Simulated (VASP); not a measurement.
# Tl: surface energy and work function by face, part 3 of 4

How do surface energy, work function and relaxation of Tl depend on the face?

VASP 6.6.1; PBEsol; plane waves and PAW (Tl).

So far. Step 3 (The bulk reference, job self-consistent run, k-mesh …): The run ends at a pressure of -0.03 GPa. Step 4 (Relaxing the slab, 8 atoms, face Tl(0001)): The run ended after 10 ionic steps, 0.011 eV below its first step, once the forces on the free atoms met EDIFFG = -0.03.

## (5) Potential and states of the slab, 8 atoms, face Tl(0001)

A static run writes the electrostatic potential without exchange and correlation (LVHAR), which is flat in the vacuum and gives the level to count from. The dipole correction cancels the field that unlike faces would set up across the vacuum.

INCAR

```
SYSTEM = Tl
PREC = Normal
ENCUT = 320
EDIFF = 1E-06
NELM = 120
ISMEAR = 1
SIGMA = 0.15
LREAL = .FALSE.
ALGO = Fast
GGA = PS
NBANDS = 20
LORBIT = 11
LWAVE = .FALSE.
LCHARG = .TRUE.
KPAR = 4
IDIPOL = 3
LDIPOL = .TRUE.
DIPOL = 0.5 0.5 0.5
LVHAR = .TRUE.
LVACPOTAV = .TRUE.
NEDOS = 1500
```

POSCAR

```
Tl
1.0
    3.4878732294      0.0000000000      0.0000000000
    1.7439366147      3.0205868218      0.0000000000
    0.0000000000      0.0000000000     33.9454155219
Tl
8
Direct
    0.6666666700      0.6666666700      0.2218910267
    0.0000000000      0.0000000000      0.3019733851
    0.6666666700      0.6666666700      0.3793386243
    0.0000000000      0.0000000000      0.4593069232
    0.6666666700      0.6666666700      0.5406930768
    0.0000000000      0.0000000000      0.6206613757
    0.6666666700      0.6666666700      0.6980266149
    0.0000000000      0.0000000000      0.7781089733
```

KPOINTS

```
Automatic mesh
0
Gamma
12 12 1
0 0 0
```

Potentials, in the order of the species: Tl (PBE family, release 64).

Command:

```
> mpirun -np 4 vasp_std
```

Log:

```text
[... set-up lines as in an earlier step ...]
 entering main loop
       N       E                     dE             d eps       ncg     rms          rms(c)
DAV:   1     0.143183957261E+03    0.14318E+03   -0.44464E+03   760   0.561E+02
DAV:   2    -0.152114746278E+01   -0.14471E+03   -0.13880E+03  1020   0.125E+02
DAV:   3    -0.202584253151E+02   -0.18737E+02   -0.18365E+02   940   0.507E+01
DAV:   4    -0.209298197516E+02   -0.67139E+00   -0.66630E+00  1020   0.112E+01
DAV:   5    -0.209544605949E+02   -0.24641E-01   -0.24588E-01  1100   0.222E+00    0.142E+00
RMM:   6    -0.214185985072E+02   -0.46414E+00   -0.94369E-01   998   0.160E+00    0.190E+00
RMM:   7    -0.206992095466E+02    0.71939E+00   -0.20705E-01   842   0.113E+00    0.740E-01
RMM:   8    -0.206480841281E+02    0.51125E-01   -0.88621E-02   940   0.927E-01    0.292E-01
RMM:   9    -0.206393711393E+02    0.87130E-02   -0.29363E-02   982   0.671E-01    0.979E-02
RMM:  10    -0.206402501290E+02   -0.87899E-03   -0.75297E-03  1100   0.325E-01    0.534E-02
RMM:  11    -0.206404012820E+02   -0.15115E-03   -0.11782E-03   932   0.136E-01    0.338E-02
RMM:  12    -0.206404840473E+02   -0.82765E-04   -0.66950E-04   994   0.883E-02    0.169E-02
RMM:  13    -0.206408506421E+02   -0.36659E-03   -0.36134E-04   967   0.609E-02    0.104E-02
RMM:  14    -0.206410075379E+02   -0.15690E-03   -0.96141E-05   975   0.342E-02    0.590E-03
RMM:  15    -0.206411579667E+02   -0.15043E-03   -0.53729E-05   943   0.241E-02    0.514E-03
RMM:  16    -0.206412343128E+02   -0.76346E-04   -0.12127E-05   932   0.118E-02    0.221E-03
RMM:  17    -0.206413196028E+02   -0.85290E-04   -0.84704E-06   845   0.794E-03    0.149E-03
RMM:  18    -0.206413498880E+02   -0.30285E-04   -0.27087E-06   758   0.477E-03    0.921E-04
RMM:  19    -0.206413751705E+02   -0.25282E-04   -0.36671E-06   777   0.383E-03    0.268E-04
RMM:  20    -0.206413763610E+02   -0.11905E-05   -0.22209E-07   555   0.168E-03    0.182E-04
RMM:  21    -0.206413768904E+02   -0.52933E-06   -0.66315E-08   433   0.125E-03
 -----------------------------------------------------------------------------
|                                                                             |
|           W    W    AA    RRRRR   N    N  II  N    N   GGGG   !!!           |
|           W    W   A  A   R    R  NN   N  II  NN   N  G    G  !!!           |
|           W    W  A    A  R    R  N N  N  II  N N  N  G       !!!           |
|           W WW W  AAAAAA  RRRRR   N  N N  II  N  N N  G  GGG   !            |
|           WW  WW  A    A  R   R   N   NN  II  N   NN  G    G                |
|           W    W  A    A  R    R  N    N  II  N    N   GGGG   !!!           |
|                                                                             |
|     Did not find any points to average over, which means that no vacuum     |
|     field-free region was found. Please increase the size of  your cell     |
|     in the dimension of the dipole correction to obtain accurate            |
|     workfunction values.                                                    |
|                                                                             |
 -----------------------------------------------------------------------------

   1 F= -.20641377E+02 E0= -.20638355E+02  d E =-.906612E-02
```

It took 13 s on 4 MPI ranks of AMD EPYC 9R45, shared host; peak memory 0.79 GiB.

OUTCAR, selected parts (step 5):

```text
   NELECT =      24.0000    total number of electrons

 dipolmoment           0.000000      0.000000      0.000002 electrons x Angstroem

 E-fermi :   1.5135

 k-point     1 :       0.0000    0.0000    0.0000
  band No.  band energies     occupation
    ...
      6      -5.8189      2.00000
      7      -4.7326      2.00000
      8      -3.8447      2.00000
      9      -0.8993      2.00000
     10       0.1618      2.00000
     11       1.6434     -0.01006
     12       3.1296     -0.00000
     13       4.4072     -0.00000
     14       5.2361      0.00000
     15       5.3233      0.00000
    ...

  Total       -0.7682574     -0.7682574     -0.6177103      0.0000000      0.0000000      0.0000000
  in kB       -3.4417886     -3.4417886     -2.7673384      0.0000000      0.0000000      0.0000000
  external PRESSURE =      -3.2169719 kB  Pullay stress =       0.0000000 kB

 POSITION                                       TOTAL-FORCE (eV/Angst)
 -----------------------------------------------------------------------------------
      3.48787      2.01372      7.53218         0.000000      0.000000      0.028817
      0.00000      0.00000     10.25061        -0.000000      0.000000     -0.001082
      3.48787      2.01372     12.87681        -0.000000      0.000000      0.000235
      0.00000      0.00000     15.59136        -0.000000      0.000000      0.023698
      3.48787      2.01372     18.35405         0.000000     -0.000000     -0.023698
      0.00000      0.00000     21.06861         0.000000      0.000000     -0.000235
      3.48787      2.01372     23.69480         0.000000      0.000000      0.001082
      0.00000      0.00000     26.41323        -0.000000      0.000000     -0.028817
 -----------------------------------------------------------------------------------
    total drift:                               -0.000005     -0.000003      0.000050

  FREE ENERGIE OF THE ION-ELECTRON SYSTEM (eV)
  ---------------------------------------------------
  free  energy   TOTEN  =       -20.6413768904 eV

  energy  without entropy=      -20.6323107750  energy(sigma->0) =      -20.63835485

 vacuum level on the upper side and lower side of the slab         5.175         5.175

[... 9 parts as in an earlier step ...]

[... 8 further parts left out ...]
```

This step gave:

| Item | Value |
| --- | --- |
| electronic cycles | 21 |
| dipole moment | 0, 0, 2.00e-6 e·Å |
| vacuum levels | 5.175, 5.175 eV |
| work functions of the upper and lower face | 3.661, 3.661 eV |

The planar average of the electrostatic potential oscillates, so the rows of the table below give means over windows of 2.72 Å about each position, cut where the curve ends. Its maxima inside the range that stand out by 2 % of the span (Å: eV): 8.9: 1.35, 11.5: 1.10, 14.3: 1.49, 17.0: 1.67, 19.7: 1.49, 22.4: 1.10, 25.0: 1.35. Its minima: 7.6: -9.57, 10.3: -9.53, 12.9: -9.55, 15.6: -9.51, 18.3: -9.51, 21.0: -9.55, 23.6: -9.53, 26.4: -9.57.

Zero at the Fermi level. Planar average of the electrostatic potential against height; means over each step:

```tsv
height (Å)	planar average of the electrostatic potential (eV)
1.36	3.66
4.08	3.63
6.80	-3.16
9.52	-4.44
12.24	-4.64
14.96	-4.37
17.68	-4.24
20.40	-4.38
23.12	-4.61
25.84	-4.46
28.56	2.69
31.28	3.66
```

Density of states in the PAW spheres, an atom over height of the layer and energy from the Fermi level.

Values in states/eV, 22 rows by 8 columns, each cell a mean:
```
 0.296  0.288  0.210  0.275  0.275  0.210  0.288  0.296
 0.492  0.456  0.384  0.330  0.330  0.384  0.456  0.492
 0.321  0.357  0.331  0.333  0.333  0.331  0.357  0.321
 0.436  0.422  0.429  0.437  0.437  0.429  0.422  0.436
 0.289  0.418  0.414  0.397  0.397  0.414  0.418  0.289
 0.205  0.245  0.254  0.183  0.183  0.254  0.245  0.205
 0.114  0.138  0.166  0.177  0.177  0.166  0.138  0.114
 0.044  0.055  0.060  0.083  0.083  0.060  0.055  0.044
 0.001  0.001  0.002  0.002  0.002  0.002  0.001  0.001
 0.000  0.000  0.000 -0.001 -0.001  0.000  0.000  0.000
 0.018  0.048  0.072  0.079  0.079  0.072  0.048  0.018
 0.193  0.393  0.425  0.368  0.368  0.425  0.393  0.193
 0.591  0.687  0.577  0.597  0.597  0.577  0.687  0.591
 0.503  0.368  0.447  0.404  0.404  0.447  0.368  0.503
 0.458  0.308  0.284  0.388  0.388  0.284  0.308  0.458
 0.407  0.366  0.392  0.325  0.325  0.392  0.366  0.407
 0.380  0.322  0.247  0.338  0.338  0.247  0.322  0.380
 0.309  0.315  0.322  0.269  0.269  0.322  0.315  0.309
 0.301  0.244  0.263  0.293  0.293  0.263  0.244  0.301
 0.256  0.191  0.171  0.221  0.221  0.171  0.191  0.256
 0.212  0.224  0.266  0.216  0.216  0.266  0.224  0.212
 0.246  0.166  0.194  0.222  0.222  0.194  0.166  0.246
```
Columns: height of the layer (Å) from 7.5 to 26.4; rows upwards: energy from the Fermi level (eV) from -7.9 to 0.5.

Valence density in the ca plane at fractional y = 0.000, with atoms of Tl within 0.2 Å of it. It is the smooth field of the valence electrons, not physical close to the nuclei.

Ten even steps from '0' (0.00 e/Å³) to '9' (0.17 e/Å³), each cell a mean:
```
33897444444589733797544444578534995100000000
88986445655569988996556654569889973100000000
99864467876556899865578876557899742100000000
66544579997544566544689997544565421000000000
55434589997544455444689997544455321000000000
87654578987545677655679986545787531000000000
99975456765568999986567765568999963100000000
56996444544579855897545544579757984100000000
12797433444589611698544444588413895200000000
```
Columns run along c (16.0 Å, from fractional 0.45 to 0.93 of the cell), rows up along a (3.5 Å). Atoms in or near the plane, at fractional coordinates: Tl at (0.46, 0.00), Tl at (0.62, 0.00), Tl at (0.78, 0.00).

The map of layer states is cut here 0.5 eV above the Fermi level, so it leaves out the states above that.

The vacuum level lies 3.66 eV above the Fermi level at the upper face; both faces agree, as the slab has next to no dipole.

The program found no field-free point at its default tolerance, but its printed level agrees with the flat part of the planar average.

On this mesh the fine structure of the density of states is sampling noise, and high empty states may be cut by the number of bands.

## (6) Relaxing the slab, 12 atoms, face Tl(10-10)

System of this step: Tl(10-10). The cell holds 12 atoms: 12 Tl. Its edges and angles: a = 3.488 Å, b = 5.413 Å, c = 31.110 Å, α = 90.0°, β = 90.0°, γ = 90.0°. It derives from Tl. 12 layers of hcp Tl, cut at this functional's lattice. Vacuum lies along c.

INCAR

```
SYSTEM = Tl
PREC = Normal
ENCUT = 320
EDIFF = 1E-05
NELM = 120
ISMEAR = 1
SIGMA = 0.15
LREAL = .FALSE.
ALGO = Fast
GGA = PS
NBANDS = 30
LORBIT = 11
LWAVE = .FALSE.
LCHARG = .FALSE.
KPAR = 4
IBRION = 2
NSW = 40
ISIF = 2
EDIFFG = -0.03
POTIM = 0.4
MAXMIX = 40
```

POSCAR

```
Tl
1.0
    3.4878732294      0.0000000000      0.0000000000
    0.0000000000      5.4129758634      0.0000000000
    0.0000000000      0.0000000000     31.1097963831
Tl
12
Direct
    0.0000000000      0.0000000000      0.2410816200
    0.5000000000      0.0000000000      0.3381760100
    0.5000000000      0.5000000000      0.2734464100
    0.0000000000      0.0000000000      0.4352704000
    0.0000000000      0.5000000000      0.3705408100
    0.5000000000      0.0000000000      0.5323648000
    0.5000000000      0.5000000000      0.4676352000
    0.0000000000      0.0000000000      0.6294591900
    0.0000000000      0.5000000000      0.5647296000
    0.5000000000      0.0000000000      0.7265535900
    0.5000000000      0.5000000000      0.6618239900
    0.0000000000      0.5000000000      0.7589183800
```

KPOINTS

```
Automatic mesh
0
Gamma
9 6 1
0 0 0
```

Command:

```
> mpirun -np 4 vasp_std
```

Log:

```text
[banner, memory and clock lines left out]
running    4 mpi-ranks, on    1 nodes
 distrk:  each k-point on    1 cores,    4 groups
 distr:  one band on    1 cores,    1 groups

 POSCAR found type information on POSCAR Tl
 POSCAR found :  1 types and      12 ions
 [... a notice as in an earlier step ...]

 LDA part: xc-table for (Slater+PW92), standard interpolation
 POSCAR, INCAR and KPOINTS ok, starting setup
 FFT: planning ... GRIDC
 FFT: planning ... GRID_SOFT
 FFT: planning ... GRID
 WAVECAR not read
 entering main loop
       N       E                     dE             d eps       ncg     rms          rms(c)
DAV:   1     0.220833467870E+03    0.22083E+03   -0.65750E+03  1200   0.563E+02
DAV:   2     0.600981695248E+00   -0.22023E+03   -0.20926E+03  1640   0.126E+02
DAV:   3    -0.299766627296E+02   -0.30578E+02   -0.29757E+02  1414   0.534E+01
DAV:   4    -0.313450846552E+02   -0.13684E+01   -0.13583E+01  1590   0.131E+01
DAV:   5    -0.313955138491E+02   -0.50429E-01   -0.50411E-01  1690   0.260E+00    0.168E+00
RMM:   6    -0.313851933896E+02    0.10320E-01   -0.55816E-01  1239   0.131E+00    0.164E+00
RMM:   7    -0.310172100957E+02    0.36798E+00   -0.11103E-01  1244   0.911E-01    0.840E-01
RMM:   8    -0.309339317159E+02    0.83278E-01   -0.12635E-01  1220   0.102E+00    0.210E-01
RMM:   9    -0.309331736113E+02    0.75810E-03   -0.33322E-02  1323   0.620E-01    0.117E-01
RMM:  10    -0.309345932325E+02   -0.14196E-02   -0.67145E-03  1252   0.299E-01    0.420E-02
RMM:  11    -0.309349400845E+02   -0.34685E-03   -0.30517E-03  1280   0.178E-01    0.295E-02
RMM:  12    -0.309357451586E+02   -0.80507E-03   -0.12594E-03  1257   0.979E-02    0.167E-02
RMM:  13    -0.309361380633E+02   -0.39290E-03   -0.34820E-04  1174   0.561E-02    0.110E-02
RMM:  14    -0.309364956672E+02   -0.35760E-03   -0.17704E-04  1109   0.387E-02    0.680E-03
RMM:  15    -0.309365814932E+02   -0.85826E-04   -0.46423E-05   979   0.187E-02    0.378E-03
RMM:  16    -0.309367116275E+02   -0.13013E-03   -0.34147E-05   905   0.138E-02    0.207E-03
RMM:  17    -0.309367682131E+02   -0.56586E-04   -0.70084E-06   821   0.743E-03    0.133E-03
RMM:  18    -0.309368476129E+02   -0.79400E-04   -0.10285E-05   751   0.594E-03    0.759E-04
RMM:  19    -0.309368590743E+02   -0.11461E-04   -0.15989E-06   562   0.346E-03    0.342E-04
RMM:  20    -0.309368636179E+02   -0.45436E-05   -0.51517E-07   481   0.292E-03
   1 F= -.30936864E+02 E0= -.30937537E+02  d E =-.309369E+02
 curvature:   0.00 expect dE= 0.000E+00 dE for cont linesearch  0.000E+00
 trial: gam= 0.00000 g(F)=  0.642E-03 g(S)=  0.000E+00 ort = 0.000E+00 (trialstep = 0.100E+01)
 search vector abs. value=  0.642E-03
 bond charge predicted
       N       E                     dE             d eps       ncg     rms          rms(c)
DAV:   1    -0.309374532886E+02   -0.59421E-03   -0.26016E-03  1536   0.184E-01    0.817E-03
RMM:   2    -0.309374411049E+02    0.12184E-04   -0.18109E-04  1205   0.500E-02    0.364E-03
RMM:   3    -0.309374742658E+02   -0.33161E-04   -0.69948E-05  1095   0.278E-02    0.121E-03
RMM:   4    -0.309374755352E+02   -0.12694E-05   -0.11338E-05   758   0.133E-02
   2 F= -.30937476E+02 E0= -.30938158E+02  d E =-.611917E-03
[...]
3 F= -.30938967E+02 E0= -.30939664E+02  d E =-.210337E-02
 curvature:  -2.77 expect dE=-0.732E-03 dE for cont linesearch -0.704E-03
 ZBRENT: increasing intervall
 opt :  10.0000  next Energy=   -30.940360 (dE=-0.350E-02)
 bond charge predicted
       N       E                     dE             d eps       ncg     rms          rms(c)
DAV:   1    -0.309395479092E+02   -0.58200E-03   -0.93643E-02  1250   0.111E+00    0.448E-02
RMM:   2    -0.309400638243E+02   -0.51592E-03   -0.64875E-03  1216   0.305E-01    0.619E-03
RMM:   3    -0.309403200061E+02   -0.25618E-03   -0.23513E-03  1365   0.161E-01    0.656E-03
RMM:   4    -0.309403593114E+02   -0.39305E-04   -0.39532E-04  1382   0.647E-02    0.819E-03
RMM:   5    -0.309403609403E+02   -0.16289E-05   -0.18018E-05   878   0.168E-02
   4 F= -.30940361E+02 E0= -.30941025E+02  d E =-.349732E-02
 curvature:  -5.48 expect dE=-0.370E-03 dE for cont linesearch -0.169E-04
 trial: gam= 0.03574 g(F)=  0.675E-04 g(S)=  0.000E+00 ort = 0.445E-04 (trialstep = 0.280E+01)
 search vector abs. value=  0.715E-04
 reached required accuracy - stopping structural energy minimisation
```

Wall time 46 s (4 MPI ranks); peak memory 1.2 GiB; 3 min of CPU time.

From OUTCAR (step 6):

```text
   k-points           NKPTS =     20   k-points in BZ     NKDIM =     20   number of bands    NBANDS=     30

   ENCUT  =  320.0 eV  23.52 Ry    4.85 a.u.   5.09  7.90 45.38*2*pi/ulx,y,z

   NELECT =      36.0000    total number of electrons

 E-fermi :   1.0109

 k-point     1 :       0.0000    0.0000    0.0000
  band No.  band energies     occupation
    ...
     14      -1.2344      2.00000
     15      -0.6218      2.00000
     16       0.2060      2.00000
     17       0.4258      2.00000
     18       0.4408      2.00000
     19       1.0994      0.16904
     20       1.1813     -0.06818
     21       2.0555     -0.00000
     22       2.0980     -0.00000
     23       2.6879     -0.00000
    ...

  Total       -3.1613161     -0.1748382      0.0793907      0.0000000      0.0000000      0.0000000
  in kB       -8.6235195     -0.4769283      0.2165640      0.0000000      0.0000000      0.0000000
  external PRESSURE =      -2.9612946 kB  Pullay stress =       0.0000000 kB

 POSITION                                       TOTAL-FORCE (eV/Angst)
 -----------------------------------------------------------------------------------
      0.00000      0.00000      7.50432         0.000000      0.000000     -0.016293
      1.74394      0.00000     10.49234         0.000000      0.000000     -0.001431
      1.74394      2.70649      8.51395         0.000000      0.000000      0.009042
      0.00000      0.00000     13.53803         0.000000      0.000000     -0.012420
      0.00000      2.70649     11.54641         0.000000      0.000000      0.009179
      1.74394      0.00000     16.56321         0.000000      0.000000     -0.016926
      1.74394      2.70649     14.54659         0.000000      0.000000      0.016926
      0.00000      0.00000     19.56338         0.000000      0.000000     -0.009179
      0.00000      2.70649     17.57176         0.000000      0.000000      0.012420
      1.74394      0.00000     22.59584         0.000000      0.000000     -0.009042
      1.74394      2.70649     20.61746         0.000000      0.000000      0.001431
      0.00000      2.70649     23.60547         0.000000      0.000000      0.016293
 -----------------------------------------------------------------------------------
    total drift:                                0.000000     -0.000000     -0.000000

  FREE ENERGIE OF THE ION-ELECTRON SYSTEM (eV)
  ---------------------------------------------------
  free  energy   TOTEN  =       -30.9403609403 eV

  energy  without entropy=      -30.9423534223  energy(sigma->0) =      -30.94102510

[... 1 part as in an earlier step ...]

[... 15 further parts left out ...]
```

CONTCAR:

```
Tl
   1.00000000000000
     3.4878732293999999    0.0000000000000000    0.0000000000000000
     0.0000000000000000    5.4129758633999998    0.0000000000000000
     0.0000000000000000    0.0000000000000000   31.1097963831000008
  Tl
    12
Direct
     0.0000000000000000    0.0000000000000000    0.2412205836484259
     0.5000000000000000    0.0000000000000000    0.3372680050117056
     0.5000000000000000    0.5000000000000000    0.2736743936268171
     0.0000000000000000    0.0000000000000000    0.4351694597195043
     0.0000000000000000    0.5000000000000000    0.3711503834197749
     0.5000000000000000    0.0000000000000000    0.5324112625285968
     0.5000000000000000    0.5000000000000000    0.4675887374714032
     0.0000000000000000    0.0000000000000000    0.6288496165802252
     0.0000000000000000    0.5000000000000000    0.5648305402804957
     0.5000000000000000    0.0000000000000000    0.7263256063731828
     0.5000000000000000    0.5000000000000000    0.6627319949882945
     0.0000000000000000    0.5000000000000000    0.7587794163515741
```

The run keeps the 8 symmetry operations of its start, so it cannot find a distortion of lower symmetry.

Relaxation path:

```tsv
step	energy less that of the first step (eV)	largest force (eV/Å)
1	0.0000	0.0732
2	-0.0006	0.0653
3	-0.0021	0.0446
4	-0.0035	0.0169
```

The atoms that moved most (Å):

```tsv
atom	dx	dy	dz	length
Tl2	0.000	0.000	-0.028	0.028
Tl11	0.000	0.000	0.028	0.028
Tl5	0.000	0.000	0.019	0.019
Tl8	0.000	0.000	-0.019	0.019
Tl10	0.000	0.000	-0.007	0.007
Tl3	0.000	0.000	0.007	0.007
```

The relaxed structure:

```
Tl
1.0
     3.48787    0.00000    0.00000
     0.00000    5.41298    0.00000
     0.00000    0.00000   31.10980
Tl
12
Direct
  0.00000 0.00000 0.24122
  0.50000 0.00000 0.33727
  0.50000 0.50000 0.27367
  0.00000 0.00000 0.43517
  0.00000 0.50000 0.37115
  0.50000 0.00000 0.53241
  0.50000 0.50000 0.46759
  0.00000 0.00000 0.62885
  0.00000 0.50000 0.56483
  0.50000 0.00000 0.72633
  0.50000 0.50000 0.66273
  0.00000 0.50000 0.75878
```

This step gave:

```yaml
electronic_cycles: 34
electrons: 36
free_energy_toten: -30.94 eV
energy_at_zero_smearing: -30.94 eV
fermi_energy: 1.011 eV
```

The run ended after 4 ionic steps, 0.003 eV below its first step, once the forces on the free atoms met EDIFFG = -0.03.

(Continued in part 4 of 4.)

[Lines on the potential files, build, host, timing and source positions are cut from VASP's logs without a mark.]

[Logs are printed without paths, hosts, clocks, repeated set-up lines and the standing remarks that a program may print on its own settings, such as how far it seeks lower states.]

[Hosts, paths, dates, database ids (printed as entryN), source tags and the programs' standing remarks are cut or masked in the printed files.]

[Runs that stopped without an error message from VASP are left out.]

[In band tables of VASP the shares of atoms and orbitals are scaled to a sum of 1 inside the atoms' spheres.]
